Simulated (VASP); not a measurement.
# NaAg3 (Pm-3m) in VASP: notebook

Runs on NaAg3. Level: PBEsol. Tasks: relaxation of cell and atoms, single point.

All numbers are computed with VASP 6.6.1; they aren't measurements. Logs are shortened: lines on timing, memory, paths and dates and some standing lists are left out, and cuts for length are marked.

### 1 The cell of the first run

The structure is cubic, space group Pm-3m (No. 221). Conventional cell: a = 4.610 Å, b = 4.610 Å, c = 4.610 Å, α = 90.00°, β = 90.00°, γ = 90.00°. Na (site symmetry m-3m) has 12 Ag at 3.26 Å within 4.3 Å. Within 4.3 Å of Ag (site symmetry 4/mmm) lie 4 Na at 3.26 Å and 8 Ag at 3.26 Å.

### 2 Relaxation of cell and atoms, PBEsol

The input, INCAR:

```
SYSTEM = NaAg3
PREC = Accurate
ENCUT = 500
EDIFF = 1E-7
ISMEAR = 0
SIGMA = 0.1
LREAL = .FALSE.
LASPH = .TRUE.
NELM = 120
ALGO = Normal
ISIF = 3
LWAVE = .FALSE.
LCHARG = .FALSE.
GGA = PS
IBRION = 2
NSW = 60
EDIFFG = -0.02
GGA_COMPAT = .FALSE.
NELMIN = 4
```

The input, KPOINTS:

```
regular mesh
0
G
  5 5 5
  0 0 0
```

The input, POSCAR:

```
NaAg3
1.0
    4.6100000000      0.0000000000      0.0000000000
    0.0000000000      4.6100000000      0.0000000000
    0.0000000000      0.0000000000      4.6100000000
Na Ag
1 3
Direct
    0.0000000000      0.0000000000      0.0000000000
    0.0000000000      0.5000000000      0.5000000000
    0.5000000000      0.0000000000      0.5000000000
    0.5000000000      0.5000000000      0.0000000000
```

Potentials or basis: VASP PAW PBE potentials, release 64 (Na_pv, Ag).

Run with:

```console
> cat potpaw_PBE.64/Na_pv/POTCAR potpaw_PBE.64/Ag/POTCAR > POTCAR
> mpirun -np 1 vasp_std > vasp.out
```

OUTCAR:

```text
SYSTEM = NaAg3
   PREC = Accurate
   ENCUT = 500
   EDIFF = 1E-7
   ISMEAR = 0
   LREAL = .FALSE.
   LASPH = .TRUE.
   NELM = 120
   ISIF = 3
   GGA = PS
   IBRION = 2
   NSW = 60
   EDIFFG = -0.02
   NELMIN = 4

 ion  position               nearest neighbor table
   1  0.000  0.000  0.000-
   2  0.000  0.500  0.500-   3 3.26   4 3.26   4 3.26   3 3.26   3 3.26   4 3.26   4 3.26   3 3.26

   3  0.500  0.000  0.500-   2 3.26   4 3.26   4 3.26   2 3.26   4 3.26   4 3.26   2 3.26   2 3.26

   4  0.500  0.500  0.000-   2 3.26   3 3.26   2 3.26   3 3.26   3 3.26   3 3.26   2 3.26   2 3.26

  LATTYP: Found a simple cubic cell.
 ALAT       =     4.6100000000

  Lattice vectors:

 A1 = (   4.6100000000,   0.0000000000,   0.0000000000)
 A2 = (   0.0000000000,   4.6100000000,   0.0000000000)
 A3 = (   0.0000000000,   0.0000000000,   4.6100000000)

Analysis of symmetry for initial positions (statically):
=====================================================================
 Subroutine PRICEL returns:
 Original cell was already a primitive cell.

 Routine SETGRP: Setting up the symmetry group for a
 simple cubic supercell.

 Subroutine GETGRP returns: Found 48 space group operations
 (whereof 48 operations were pure point group operations)
 out of a pool of 48 trial point group operations.

The static configuration has the point symmetry O_h .

Analysis of symmetry for dynamics (positions and initial velocities):
=====================================================================
 Subroutine PRICEL returns:
 Original cell was already a primitive cell.

 Routine SETGRP: Setting up the symmetry group for a
 simple cubic supercell.

 Subroutine GETGRP returns: Found 48 space group operations
 (whereof 48 operations were pure point group operations)
 out of a pool of 48 trial point group operations.

The dynamic configuration has the point symmetry O_h .

 Subroutine INISYM returns: Found 48 space group operations
 (whereof 48 operations are pure point group operations),
 and found     1 'primitive' translations

----------------------------------------------------------------------------------------

                                     Primitive cell

  volume of cell :      97.9722

  direct lattice vectors                    reciprocal lattice vectors
     4.610000000  0.000000000  0.000000000     0.216919740  0.000000000  0.000000000
     0.000000000  4.610000000  0.000000000     0.000000000  0.216919740  0.000000000
     0.000000000  0.000000000  4.610000000     0.000000000  0.000000000  0.216919740

  length of vectors
     4.610000000  4.610000000  4.610000000     0.216919740  0.216919740  0.216919740

  position of ions in fractional coordinates (direct lattice)
     0.000000000  0.000000000  0.000000000
[... 56 lines left out ...]
   NGXF,Y,Z  is equivalent  to a cutoff of  25.96, 25.96, 25.96 a.u.
 SYSTEM =  NaAg3
   PREC   = accura    normal or accurate (medium, high low for compatibility)
   ISTART =      0    job   : 0-new  1-cont  2-samecut
   ICHARG =      2    charge: 1-file 2-atom 10-const
   ISPIN  =      1    spin polarized calculation?
   LNONCOLLINEAR =      F non collinear calculations
   LSORBIT =      F    spin-orbit coupling
   LASPH  =      T    aspherical Exc in radial PAW
   ENCUT  =  500.0 eV  36.75 Ry    6.06 a.u.   8.41  8.41  8.41*2*pi/ulx,y,z
   NELM   =    120;   NELMIN=  4; NELMDL= -5     # of ELM steps
   EDIFF  = 0.1E-06   stopping-criterion for ELM
   LREAL  =      F    real-space projection
   EDIFFG = -.2E-01   stopping-criterion for IOM
   NSW    =     60    number of steps for IOM
   IBRION =      2    ionic relax: 0-MD 1-quasi-New 2-CG
   NFREE  =      1    steps in history (QN), initial steepest desc. (CG)
   ISIF   =      3    stress and relaxation
   ISYM   =      2    0-nonsym 1-usesym 2-fastsym
   POTIM  = 0.5000    time-step for ionic-motion
   TEBEG  =    0.0;   TEEND  =   0.0 temperature during run
   PSTRESS=    0.0 pullay stress
   NELECT =      40.0000    total number of electrons
   NUPDOWN=      -1.0000    fix difference up-down
   EMIN   =  10.00;   EMAX   =-10.00  energy-range for DOS
   EFERMI =   0.00;   METHOD = LEGACY
   ISMEAR =     0;   SIGMA  =   0.10  broadening in eV -4-tet -1-fermi 0-gaus
   EFERMI_NEDOS =   21; number of points for ismear=-14 and -15
   IALGO  =     38    algorithm
   IMIX   =      4    mixing-type and parameters
     AMIX     =   0.40;   BMIX     =  1.00
     AMIX_MAG =   1.60;   BMIX_MAG =  1.00
  volume/ion in A,a.u.               =      24.49       165.29
  Fermi-wavevector in a.u.,A,eV,Ry     =   1.214490  2.295053 20.068399  1.474986
  Thomas-Fermi vector in A             =   2.349908
   LORBIT       =      0    0 simple, 1 ext, 2 COOP (PROOUT), +10 PAW based schemes
   GGA     = PS    functional components
   LHFCALC =     F    Hartree Fock is set to
   AEXX    =    0.0000 exact exchange contribution
   IVDW    =     0    specifies the selected vdW correction
   LEPSILON=     F    determine dielectric tensor
   LRPA    =     F    only Hartree local field effects (RPA)
 conjugate gradient relaxation of ions
 non-spin polarized calculation
 Gauss-broadening in eV      SIGMA  =   0.10
  energy-cutoff  :      500.00
  volume of cell :       97.97
 maximum number of plane-waves:      2517
 NGX is ok and might be reduce to    36
   NGX = 17   NGY = 17   NGZ = 17

--------------------------------------- Ionic step        1  -------------------------------------------

 number of electron      39.9999996 magnetization

 Free energy of the ion-electron system (eV)
  ---------------------------------------------------
  ext. energy  EPLUGINS =         0.00000000
  ---------------------------------------------------
  free energy    TOTEN  =       -10.04911963 eV

  energy without entropy =      -10.04640059  energy(sigma->0) =      -10.04776011

 E-fermi :   3.2387     XC(G=0):  -9.6830

 val. band max:        3.0997770434   @ k =   0.4000   0.4000   0.2000
 cond. band min:       3.4974718613   @ k =   0.2000   0.0000   0.0000
 fundamental gap:      0.3976948178
 Fermi energy:         3.2387479935

 k-point     1 :       0.0000    0.0000    0.0000
  band No.  band energies     occupation
      1     -20.1594      2.00000
      2     -20.1594      2.00000
      3     -20.1594      2.00000
      4      -1.8487      2.00000
      5      -1.2283      2.00000
      6      -1.0809      2.00000
[... 372 lines left out ...]
--------------------------------------- Ionic step        4  -------------------------------------------

 number of electron      39.9999992 magnetization

 Free energy of the ion-electron system (eV)
  ---------------------------------------------------
  ext. energy  EPLUGINS =         0.00000000
  ---------------------------------------------------
  free energy    TOTEN  =       -11.12545296 eV

  energy without entropy =      -11.11675133  energy(sigma->0) =      -11.12110214

 E-fermi :   6.3452     XC(G=0): -11.3346

 val. band max:        6.2689144754   @ k =   0.4000   0.4000   0.2000
 cond. band min:       6.3642043447   @ k =   0.2000   0.0000   0.0000
 fundamental gap:      0.0952898693
 Fermi energy:         6.3451759510

 k-point     1 :       0.0000    0.0000    0.0000
  band No.  band energies     occupation
      1     -16.9785      2.00000
      2     -16.9785      2.00000
      3     -16.9785      2.00000
      4      -0.6106      2.00000
      5       0.3576      2.00000
      6       0.6658      2.00000
[... 290 lines left out ...]
  FREE ENERGIE OF THE ION-ELECTRON SYSTEM (eV)
  ---------------------------------------------------
  free  energy   TOTEN  =       -11.1254529569 eV

  energy  without entropy=      -11.1167513301  energy(sigma->0) =      -11.12110214

 reached required accuracy - stopping structural energy minimisation
```

OSZICAR:

```text
N       E                     dE             d eps       ncg     rms          rms(c)
DAV:   1     0.280833406953E+03    0.28083E+03   -0.19869E+04   480   0.162E+03
DAV:   2    -0.582097945749E+00   -0.28142E+03   -0.27327E+03   520   0.383E+02
DAV:   3    -0.105818419940E+02   -0.99997E+01   -0.99528E+01   576   0.757E+01
[... 40 lines left out ...]
DAV:   4    -0.111254693312E+02    0.97649E-03   -0.13459E-03   592   0.362E-01    0.193E-02
DAV:   5    -0.111254528028E+02    0.16528E-04   -0.86567E-05   576   0.108E-01    0.995E-03
DAV:   6    -0.111254529884E+02   -0.18559E-06   -0.74161E-06   504   0.284E-02    0.309E-03
DAV:   7    -0.111254528695E+02    0.11889E-06   -0.22561E-07   416   0.441E-03    0.127E-03
DAV:   8    -0.111254529569E+02   -0.87425E-07   -0.39917E-08   256   0.199E-03
   4 F= -.11125453E+02 E0= -.11121102E+02  d E =-.107633E+01
```

Run time: 67 s. Hardware: 1 thread of Intel Xeon 8481C, shared host; peak memory 0.22 GiB.

Results:

| Quantity | Value |
| --- | --- |
| Free energy | -11.1255 eV |
| Relaxed volume | 17.78 Å³/atom |
| Relaxed cell | a = 4.143 Å, b = 4.143 Å, c = 4.143 Å, α = 90.00°, β = 90.00°, γ = 90.00° |
| Space group after relaxing (to 0.1 Å) | Pm-3m (No. 221) |
| Energy gained by relaxing | 269.1 meV/atom |
| Ionic steps | 4 |
| Pressure after relaxing | 0.2 GPa |
| Band gap on the k mesh | zero (bands 20 and 21 overlap by 2.37 eV) |

Step by step:
```csv
step,energy change (eV),largest force (eV/Å),pressure (GPa),volume (Å³)
1,0.0000,0.0000,-9.11,97.97
2,-0.9154,0.0000,-5.55,79.52
3,-1.0748,0.0000,-0.68,72.01
4,-1.0763,0.0000,0.15,71.11
```

Final structure:
```yaml
crystal:
  lattice:
    - [4.14287, 0.00000, 0.00000]
    - [0.00000, 4.14287, 0.00000]
    - [0.00000, 0.00000, 4.14287]
  atoms:
    - { symbol: Na, position: [0.00000, 0.00000, 0.00000] }
    - { symbol: Ag, position: [0.00000, 0.50000, 0.50000] }
    - { symbol: Ag, position: [0.50000, 0.00000, 0.50000] }
    - { symbol: Ag, position: [0.50000, 0.50000, 0.00000] }
```

Caveat: the volume moved by over 15 % at a fixed basis, so the end points are rough; the PAW data sets were made with another functional, which shifts forces and pressure a little.

### 3 Single point, PBEsol

This run uses another cell than the first one, of 18.04 Å³/atom.

The input, INCAR:

```
SYSTEM = NaAg3
ALGO     = Normal         ! electronic algorithm
EDIFF    = 1E-6           ! SCF threshold, eV
ENCUT    = 500            ! plane-wave cutoff, eV
GGA      = PS             ! functional
GGA_COMPAT= .FALSE.      
ISIF     = 2              ! what is computed and relaxed
ISMEAR   = 0              ! smearing method
LASPH    = .TRUE.         ! aspherical terms in the spheres
LCHARG   = .FALSE.        ! write CHGCAR
LREAL    = .FALSE.        ! projectors in reciprocal space
LWAVE    = .FALSE.        ! write WAVECAR
NBANDS   = 28             ! bands
NELM     = 120            ! most SCF steps
PREC     = Accurate       ! precision mode
SIGMA    = 0.1            ! smearing width, eV
```

The input, KPOINTS:

```
k-points
0
G
  6 6 6
  0 0 0
```

The input, POSCAR:

```
NaAg3
1.0
    4.1629496251      0.0000000000      0.0000000000
    0.0000000000      4.1629496251      0.0000000000
    0.0000000000      0.0000000000      4.1629496251
Na Ag
1 3
Direct
    0.0000000000      0.0000000000      0.0000000000
    0.0000000000      0.5000000000      0.5000000000
    0.5000000000      0.0000000000      0.5000000000
    0.5000000000      0.5000000000      0.0000000000
```

Potentials or basis: VASP PAW PBE potentials, release 64 (Na_pv, Ag).

Run with:

```console
> cat potpaw_PBE.64/Na_pv/POTCAR potpaw_PBE.64/Ag/POTCAR > POTCAR
> mpirun -np 1 vasp_std > vasp.out
```

It took 26 s on 1 thread of Intel Xeon (Emerald Rapids), shared host; peak memory 0.18 GiB.

It converged, with:

```
Free energy            : -11.1061 eV
Pressure               : -1.3 GPa
Band gap on the k mesh : zero (bands 20 and 21 overlap by 2.50 eV)
```

Levels at points of the mesh, in eV from the Fermi level:
| k point | band 16 | band 17 | band 18 | band 19 | band 20 | band 21 | band 22 | band 23 | band 24 | band 25 |
| --- | --- | --- | --- | --- | --- | --- | --- | --- | --- | --- |
| (0.00, 0.00, 0.00) | -3.16 | -2.90 | -2.90 | -2.90 | 2.07 | 2.07 | 2.07 | 5.08 | 5.08 | 8.36 |
| (0.50, 0.00, 0.00) | -3.82 | -3.64 | -3.46 | -3.43 | -2.90 | 4.64 | 4.64 | 6.03 | 6.55 | 6.57 |
| (0.50, 0.50, 0.00) | -4.12 | -3.80 | -3.80 | -2.24 | -0.43 | -0.43 | -0.20 | 7.27 | 7.27 | 8.38 |
| (0.50, 0.50, 0.50) | -3.11 | -3.11 | -3.11 | -0.38 | 0.32 | 0.32 | 0.32 | 2.26 | 2.26 | 2.26 |

Caveat: the PAW data sets were made with another functional, which shifts forces and pressure a little.

### 4 Single point, PBEsol

This run uses another cell than the first one, of 17.33 Å³/atom.

The input, INCAR:

```
SYSTEM = NaAg3
  ALGO = Normal
  EDIFF = 1E-6
  ENCUT = 500
  GGA = PS
  GGA_COMPAT = .False.
  ISIF = 2
  ISMEAR = 0
  LASPH = .True.
  LCHARG = .False.
  LREAL = .False.
  LWAVE = .False.
  NBANDS = 28
  NELM = 120
  PREC = Accurate
  SIGMA = 0.1
```

The input, KPOINTS:

```
k-points
0
Gamma
  6 6 6
  0 0 0
```

The input, POSCAR:

```
NaAg3
1.0
    4.1078047264      0.0000000000      0.0000000000
    0.0000000000      4.1078047264      0.0000000000
    0.0000000000      0.0000000000      4.1078047264
Na Ag
1 3
Direct
    0.0000000000      0.0000000000      0.0000000000
    0.0000000000      0.5000000000      0.5000000000
    0.5000000000      0.0000000000      0.5000000000
    0.5000000000      0.5000000000      0.0000000000
```

Run with:

```console
> cat potpaw_PBE.64/Na_pv/POTCAR potpaw_PBE.64/Ag/POTCAR > POTCAR
> mpirun -np 1 vasp_std > vasp.out
```

Run time: 53 s. Hardware: 1 thread of Intel Xeon 8481C, shared host; peak memory 0.18 GiB.

The run converged. Its results:

```yaml
Free_energy: -11.1047 eV
Pressure: 1.5 GPa
Band_gap_on_the_k_mesh: zero (bands 20 and 21 overlap by 2.46 eV)
```

Levels at points of the mesh, in eV from the Fermi level:
```csv
k point,band 16,band 17,band 18,band 19,band 20,band 21,band 22,band 23,band 24,band 25
"(0.00, 0.00, 0.00)",-3.20,-2.92,-2.92,-2.92,2.05,2.05,2.05,5.29,5.29,8.64
"(0.50, 0.00, 0.00)",-3.91,-3.75,-3.56,-3.52,-2.92,4.72,4.72,6.14,6.74,6.74
"(0.50, 0.50, 0.00)",-4.24,-3.90,-3.88,-2.34,-0.41,-0.41,-0.26,7.42,7.42,8.58
"(0.50, 0.50, 0.50)",-3.14,-3.14,-3.14,-0.50,0.25,0.25,0.25,2.41,2.41,2.41
```

Caveat: the PAW data sets were made with another functional, which shifts forces and pressure a little.

### 5 Overview

| task | cell | k mesh | gap on the mesh (eV) | pressure (GPa) |
| --- | --- | --- | --- | --- |
| relaxation of cell and atoms | relaxed from a = 4.610 Å, 4 atoms | 5 × 5 × 5 | none | 0.2 |
| single point | a = 4.163 Å, 4 atoms | 6 × 6 × 6 | none | -1.3 |
| single point | a = 4.108 Å, 4 atoms | 6 × 6 × 6 | none | 1.5 |

Alike in all rows: level PBEsol; potentials or basis VASP PAW PBE potentials, release 64 (Na_pv, Ag); no spin polarisation; cutoff (eV) 500; smearing gaussian 0.1 eV.

Caveats: the PAW data sets were made with another functional, which shifts forces and pressure a little; the volume moved by over 15 % at a fixed basis, so the end points are rough (at least some runs).

Absolute energies hang on the potentials; compare differences alone.

The gap in the log of VASP goes by the Fermi energy; the results here count the filled bands.